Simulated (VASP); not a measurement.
These are PBE GGA, VASP's PBE PAW potentials (set 64) (plane waves; VASP) values and carry that method's errors.

Input for VASP

**INCAR**
```
# general
SYSTEM =V3Si
PREC   =Accurate
ENCUT  =500   # plane-wave cut-off (eV)
LREAL  =.FALSE.   # projection in real space or not
LASPH  =.TRUE.   # aspherical one-centre terms

# electronic loop
EDIFF  =1E-6   # SCF stop (eV)
NELM   =100   # most electronic steps
ALGO   =Normal   # blocked Davidson
LMAXMIX=4

# smearing
ISMEAR =1   # Methfessel-Paxton
SIGMA  =0.1   # width (eV)

# functional
GGA    =PE

# ions
IBRION =2   # conjugate gradients
NSW    =40
ISIF   =3
EDIFFG =-0.02

# output
LWAVE  =.FALSE.
LCHARG =.FALSE.
```

**POSCAR**
```
V3Si
1
    4.7020250955    -0.0000000000    -0.0000000000
    0.0000000000     4.7020250955     0.0000000000
   -0.0000000000    -0.0000000000     4.7020250955
V Si
6 2
Direct
  0.2500000000   0.0000000000   0.5000000000
  0.5000000000   0.2500000000   0.0000000000
  0.5000000000   0.7500000000   0.0000000000
  0.7500000000   0.0000000000   0.5000000000
  0.0000000000   0.5000000000   0.7500000000
  0.0000000000   0.5000000000   0.2500000000
  0.5000000000   0.5000000000   0.5000000000
  0.0000000000   0.0000000000   0.0000000000
```

### KPOINTS
```
Automatic
0
G
  7 7 7
```

POTCAR, in this order: V_sv Si (PBE.64 set). Program: vasp_std.

Task: Estimate the energy per atom (σ→0), band gap (on the k-mesh).

Result: 
```yaml
energy per atom (σ→0): -8.564 eV/atom
band gap (on the k-mesh): none (metal, semimetal or under 0.01 eV)
```

### OSZICAR
```
...
DAV:   8    -0.685202607356E+02    0.83617E-01   -0.40630E-01  2447   0.248E+00    0.724E-01
DAV:   9    -0.685164653510E+02    0.37954E-02   -0.20190E-02  2592   0.660E-01    0.503E-01
DAV:  10    -0.685156459871E+02    0.81936E-03   -0.36654E-03  2642   0.362E-01    0.135E-01
DAV:  11    -0.685156748035E+02   -0.28816E-04   -0.16140E-04  2416   0.892E-02    0.504E-02
DAV:  12    -0.685156600679E+02    0.14736E-04   -0.50050E-05  2450   0.379E-02    0.224E-02
DAV:  13    -0.685156613127E+02   -0.12448E-05   -0.11980E-05  1936   0.140E-02    0.339E-03
DAV:  14    -0.685156610618E+02    0.25089E-06   -0.26979E-07  1437   0.287E-03
   1 F= -.68515661E+02 E0= -.68512176E+02  d E =-.685157E+02
```

The compound is V3Si in the A15 structure. It was relaxed first. The run is not spin-polarised, so no magnetic state was tried.
